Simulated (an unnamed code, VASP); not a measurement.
# Al (Al(100) film of 5 layers): VASP beside the unnamed code, part 2 of 3

Wanted: the spread between two codes on one cell, functional and k mesh. The cell is taken from a series of runs on this material, whose earlier steps may have relaxed, scaled, displaced or heated it; both programs get it as it stands.

VASP 6.6.1 and the unnamed code.

So far: The structure; the unnamed code: zone-centre phonons, PBE.

## Step 3: VASP: zone-centre phonons, PBE

Level of this step: PBE; plane waves and PAW (Al) (VASP).

The same cell, functional, mesh and smearing now go to VASP, with its own data sets.

Lines of VASP's logs that name or quote its potential files are left out.

Input file INCAR:

```
SYSTEM = Al
PREC = Accurate
ENCUT = 500
EDIFF = 1E-08
NELM = 120
ISMEAR = 1
SIGMA = 0.2
LREAL = .FALSE.
ALGO = Normal
GGA = PE
NBANDS = 13
LORBIT = 11
LWAVE = .FALSE.
LCHARG = .FALSE.
ISIF = 2
IBRION = 8
LASPH = .TRUE.
GGA_COMPAT = .FALSE.
NELMDL = -8
KPAR = 2
```

Input file POSCAR:

```
Al
1.0
    2.7868658783      0.0000000000      0.0000000000
    0.0000000000      2.7868658783      0.0000000000
    0.0000000000      0.0000000000     39.9999996320
Al
5
Direct
    0.0000000000      0.0000000000      0.1340493111
    0.5000000000      0.5000000000      0.1860978841
    0.0000000000      0.0000000000      0.2387500022
    0.5000000000      0.5000000000      0.2914021203
    0.0000000000      0.0000000000      0.3434506933
```

Input file KPOINTS:

```
Automatic mesh
0
Gamma
9 9 1
0 0 0
```

The projector-augmented-wave data sets are Al (PBE family, release 64).

Run with:

```
> mpirun -np 2 vasp_std
```

The program printed:

```text
[banner, memory and clock lines left out]
running    2 mpi-ranks, on    1 nodes
 distrk:  each k-point on    1 cores,    2 groups
 distr:  one band on    1 cores,    1 groups

 POSCAR found type information on POSCAR Al
 POSCAR found :  1 types and       5 ions
 LDA part: xc-table for (Slater+PW92), standard interpolation
 POSCAR, INCAR and KPOINTS ok, starting setup
 FFT: planning ... GRIDC
 FFT: planning ... GRID_SOFT
 FFT: planning ... GRID
 WAVECAR not read
 entering main loop
       N       E                     dE             d eps       ncg     rms          rms(c)
DAV:   1     0.572248689967E+02    0.57225E+02   -0.42520E+03   390   0.730E+02
DAV:   2    -0.157364939079E+02   -0.72961E+02   -0.67099E+02   602   0.129E+02
DAV:   3    -0.183848820612E+02   -0.26484E+01   -0.25562E+01   529   0.262E+01
DAV:   4    -0.184783996758E+02   -0.93518E-01   -0.93210E-01   653   0.637E+00
DAV:   5    -0.184815702793E+02   -0.31706E-02   -0.31654E-02   649   0.103E+00
DAV:   6    -0.184817142340E+02   -0.14395E-03   -0.14395E-03   728   0.185E-01
DAV:   7    -0.184817203541E+02   -0.61201E-05   -0.61203E-05   647   0.287E-02
DAV:   8    -0.184817210166E+02   -0.66251E-06   -0.66227E-06   720   0.752E-03    0.318E+00
DAV:   9    -0.180587694266E+02    0.42295E+00   -0.19691E+00   423   0.747E+00    0.198E+00
DAV:  10    -0.178910079334E+02    0.16776E+00   -0.69738E-01   425   0.535E+00    0.117E+00
DAV:  11    -0.178351528662E+02    0.55855E-01   -0.19266E-01   465   0.204E+00    0.301E-01
DAV:  12    -0.178341366854E+02    0.10162E-02   -0.14277E-02   465   0.699E-01    0.195E-01
DAV:  13    -0.178310739695E+02    0.30627E-02   -0.29599E-03   527   0.309E-01    0.764E-02
DAV:  14    -0.178305711326E+02    0.50284E-03   -0.53411E-04   488   0.126E-01    0.513E-02
[...]
DAV:  24    -0.178312338438E+02   -0.42307E-05   -0.17157E-07   440   0.138E-03    0.259E-04
DAV:  25    -0.178312348880E+02   -0.10441E-05   -0.18374E-08   392   0.615E-04    0.140E-04
DAV:  26    -0.178312356986E+02   -0.81066E-06   -0.15550E-08   354   0.382E-04    0.396E-05
DAV:  27    -0.178312359174E+02   -0.21878E-06   -0.65075E-10   339   0.155E-04    0.389E-05
DAV:  28    -0.178312360899E+02   -0.17252E-06   -0.40381E-10   284   0.106E-04    0.229E-05
DAV:  29    -0.178312361575E+02   -0.67563E-07   -0.20908E-10   314   0.758E-05    0.183E-05
DAV:  30    -0.178312361698E+02   -0.12334E-07   -0.77527E-12   296   0.467E-05    0.105E-05
DAV:  31    -0.178312361764E+02   -0.65886E-08    0.15256E-11   291   0.351E-05
   1 F= -.17831236E+02 E0= -.17831968E+02  d E =0.219523E-02
 Linear response reoptimize wavefunctions to high precision
DAV:   1    -0.178312361781E+02   -0.16607E-08    0.26789E-11   314   0.267E-05
DAV:   2    -0.178312361780E+02    0.48203E-10    0.35761E-11   321   0.183E-05
 Linear response DOF=           6
 Linear response progress:
  Degree of freedom:   1/  6
       N       E                     dE             d eps       ncg     rms          rms(c)
RMM:   1    -0.359650785332E-02   -0.35965E-02   -0.18533E-03  1155   0.310E-01
RMM:   2    -0.354524915865E-02    0.51259E-04   -0.11617E-04  1041   0.712E-02    0.339E-02
RMM:   3    -0.351498378552E-02    0.30265E-04   -0.10894E-05  1065   0.225E-02    0.209E-02
RMM:   4    -0.350929129916E-02    0.56925E-05   -0.78266E-06  1065   0.182E-02    0.159E-03
RMM:   5    -0.351023926632E-02   -0.94797E-06   -0.44253E-07  1183   0.417E-03    0.136E-03
RMM:   6    -0.351004769042E-02    0.19158E-06   -0.55198E-08  1157   0.107E-03    0.913E-04
RMM:   7    -0.350998564888E-02    0.62042E-07   -0.30644E-08  1103   0.863E-04    0.227E-04
RMM:   8    -0.351007237223E-02   -0.86723E-07   -0.18932E-09  1197   0.238E-04    0.127E-04
RMM:   9    -0.351009547371E-02   -0.23101E-07   -0.84137E-10  1157   0.756E-05    0.721E-05
RMM:  10    -0.351011133644E-02   -0.15863E-07    0.58279E-10  1122   0.565E-05    0.139E-05
RMM:  11    -0.351009128461E-02    0.20052E-07    0.16179E-09  1198   0.155E-05    0.760E-06
RMM:  12    -0.351007718280E-02    0.14102E-07    0.46944E-10  1099   0.880E-06    0.489E-07
RMM:  13    -0.351007646607E-02    0.71673E-09    0.87566E-11  1020   0.225E-06    0.227E-07
 first order change of Fermi-energy  -0.34482E-04
 force on displaced ion       1 direction 1 :  -0.922   0.000  -0.001
 Linear response progress:
  Degree of freedom:   2/  6
       N       E                     dE             d eps       ncg     rms          rms(c)
RMM:   1    -0.203397645681E-01   -0.20340E-01    0.28429E-02   981   0.661E-01
RMM:   2    -0.186119210464E-01    0.17278E-02   -0.95106E-04   641   0.198E-01    0.429E-02
RMM:   3    -0.186628807023E-01   -0.50960E-04   -0.33944E-04   689   0.784E-02    0.215E-02
RMM:   4    -0.186257492367E-01    0.37131E-04   -0.45191E-05   696   0.281E-02    0.150E-02
RMM:   5    -0.186533456804E-01   -0.27596E-04   -0.76276E-06   717   0.122E-02    0.122E-02
RMM:   6    -0.186469590466E-01    0.63866E-05   -0.32592E-06   754   0.578E-03    0.802E-03
RMM:   7    -0.186407060679E-01    0.62530E-05   -0.16255E-06   691   0.609E-03    0.102E-03
RMM:   8    -0.186413105157E-01   -0.60445E-06   -0.13737E-07   713   0.167E-03    0.590E-04
RMM:   9    -0.186428077094E-01   -0.14972E-05   -0.53036E-08   706   0.820E-04    0.343E-04
RMM:  10    -0.186455860060E-01   -0.27783E-05   -0.87389E-08   710   0.748E-04    0.172E-04
RMM:  11    -0.186473374301E-01   -0.17514E-05   -0.77392E-08   720   0.615E-04    0.980E-05
RMM:  12    -0.186479173901E-01   -0.57996E-06   -0.49392E-08   744   0.431E-04    0.547E-05
RMM:  13    -0.186480919517E-01   -0.17456E-06   -0.17152E-08   740   0.239E-04    0.335E-05
RMM:  14    -0.186481948069E-01   -0.10286E-06   -0.11785E-08   712   0.165E-04    0.183E-05
RMM:  15    -0.186481724461E-01    0.22361E-07   -0.70405E-09   731   0.939E-05    0.993E-06
RMM:  16    -0.186481819592E-01   -0.95130E-08   -0.12492E-09   716   0.527E-05    0.500E-06
 first order change of Fermi-energy  -0.39408E+00
 force on displaced ion       1 direction 3 :   0.000  -0.000  -3.214
 Linear response progress:
  Degree of freedom:   3/  6
       N       E                     dE             d eps       ncg     rms          rms(c)
RMM:   1    -0.401249092361E-02   -0.40125E-02   -0.15218E-03  1158   0.337E-01
RMM:   2    -0.388839289669E-02    0.12410E-03   -0.85285E-05  1029   0.567E-02    0.328E-02
RMM:   3    -0.389379396135E-02   -0.54011E-05   -0.96704E-06  1060   0.188E-02    0.204E-02
RMM:   4    -0.393545717359E-02   -0.41663E-04   -0.10352E-05  1065   0.188E-02    0.221E-03
RMM:   5    -0.393563156139E-02   -0.17439E-06    0.27854E-07  1187   0.394E-03    0.285E-03
RMM:   6    -0.393326711065E-02    0.23645E-05   -0.72878E-07  1174   0.142E-03    0.838E-04
RMM:   7    -0.393165519983E-02    0.16119E-05   -0.56950E-08  1105   0.103E-03    0.216E-04
RMM:   8    -0.393188495236E-02   -0.22975E-06    0.15795E-08  1177   0.278E-04    0.138E-04
RMM:   9    -0.393197870204E-02   -0.93750E-07   -0.10432E-08  1172   0.769E-05    0.674E-05
RMM:  10    -0.393201986725E-02   -0.41165E-07    0.48864E-09  1182   0.326E-05    0.178E-05
RMM:  11    -0.393201180735E-02    0.80599E-08    0.75788E-10  1201   0.115E-05    0.756E-06
 first order change of Fermi-energy  -0.20425E-03
 force on displaced ion       2 direction 1 :  -1.717   0.000   0.003
 Linear response progress:
  Degree of freedom:   4/  6
       N       E                     dE             d eps       ncg     rms          rms(c)
RMM:   1    -0.203825032439E-01   -0.20383E-01    0.91480E-02   815   0.811E-01
RMM:   2    -0.191204525701E-01    0.12621E-02   -0.89810E-04   655   0.201E-01    0.493E-02
RMM:   3    -0.192740441664E-01   -0.15359E-03   -0.60989E-04   710   0.915E-02    0.373E-02
RMM:   4    -0.191600294101E-01    0.11401E-03   -0.54692E-05   739   0.295E-02    0.284E-02
RMM:   5    -0.190483544433E-01    0.11167E-03   -0.31232E-05   734   0.162E-02    0.146E-02
RMM:   6    -0.190693231204E-01   -0.20969E-04   -0.94305E-06   662   0.116E-02    0.612E-03
RMM:   7    -0.190697206724E-01   -0.39755E-06   -0.71589E-07   682   0.514E-03    0.128E-03
RMM:   8    -0.190679641195E-01    0.17566E-05   -0.90507E-08   719   0.163E-03    0.267E-04
RMM:   9    -0.190679979716E-01   -0.33852E-07   -0.12709E-08   745   0.516E-04    0.151E-04
RMM:  10    -0.190679941815E-01    0.37901E-08   -0.37245E-09   715   0.241E-04    0.503E-05
 first order change of Fermi-energy   0.62811E-01
 force on displaced ion       2 direction 3 :   0.000   0.000  -5.728
 Linear response progress:
  Degree of freedom:   5/  6
       N       E                     dE             d eps       ncg     rms          rms(c)
RMM:   1    -0.405087948137E-02   -0.40509E-02   -0.19198E-03  1173   0.326E-01
RMM:   2    -0.390846886604E-02    0.14241E-03   -0.62811E-05  1021   0.481E-02    0.338E-02
RMM:   3    -0.391430329368E-02   -0.58344E-05   -0.88722E-06  1034   0.169E-02    0.208E-02
RMM:   4    -0.395966290122E-02   -0.45360E-04   -0.11673E-05  1045   0.191E-02    0.209E-03
RMM:   5    -0.395674425541E-02    0.29186E-05   -0.36415E-07  1109   0.383E-03    0.829E-04
RMM:   6    -0.395516964936E-02    0.15746E-05   -0.41079E-08  1088   0.114E-03    0.228E-04
RMM:   7    -0.395517606026E-02   -0.64109E-08   -0.33867E-09  1151   0.311E-04    0.151E-04
 first order change of Fermi-energy  -0.95296E-03
 force on displaced ion       3 direction 1 :  -1.507   0.000  -0.000
 Linear response progress:
  Degree of freedom:   6/  6
       N       E                     dE             d eps       ncg     rms          rms(c)
RMM:   1    -0.192073484700E-01   -0.19207E-01    0.12063E-01   873   0.816E-01
RMM:   2    -0.191048921762E-01    0.10246E-03   -0.11584E-03   645   0.215E-01    0.419E-02
RMM:   3    -0.190901743799E-01    0.14718E-04   -0.37259E-04   679   0.829E-02    0.254E-02
RMM:   4    -0.191369267589E-01   -0.46752E-04   -0.42343E-05   745   0.269E-02    0.270E-02
RMM:   5    -0.190589827650E-01    0.77944E-04   -0.16226E-05   733   0.155E-02    0.996E-03
RMM:   6    -0.190691144876E-01   -0.10132E-04   -0.41596E-06   676   0.945E-03    0.192E-03
RMM:   7    -0.190665123394E-01    0.26021E-05   -0.41556E-07   694   0.330E-03    0.759E-04
RMM:   8    -0.190660626425E-01    0.44970E-06    0.68235E-08   724   0.962E-04    0.335E-04
RMM:   9    -0.190658779952E-01    0.18465E-06   -0.39306E-08   700   0.405E-04    0.816E-05
RMM:  10    -0.190660202940E-01   -0.14230E-06   -0.31667E-08   741   0.138E-04    0.454E-05
RMM:  11    -0.190660592957E-01   -0.39002E-07    0.29003E-09   721   0.633E-05    0.364E-05
RMM:  12    -0.190660415161E-01    0.17780E-07    0.26724E-09   734   0.207E-05    0.123E-05
RMM:  13    -0.190660311362E-01    0.10380E-07    0.14562E-09   724   0.461E-05    0.184E-05
RMM:  14    -0.190660313666E-01   -0.23036E-09    0.18159E-09   724   0.312E-05    0.231E-05
 first order change of Fermi-energy   0.14071E-04
 force on displaced ion       3 direction 3 :   0.000  -0.000  -6.290
 Linear response finished
```

Hardware: 2 MPI ranks of Intel Xeon Platinum 8375C at 2.90GHz (Ice Lake), shared host.

(Continued in part 3 of 3.)

[Lines on the potential files, build, host, timing and source positions are cut from VASP's logs without a mark.]

[Logs are printed without paths, hosts, clocks, repeated set-up lines and the standing remarks that a program may print on its own settings, such as how far it seeks lower states.]

[Hosts, paths, dates, database ids (printed as entryN), source tags and the programs' standing remarks are cut or masked in the printed files.]

[VASP runs that did not converge can be left out without a line of their own.]
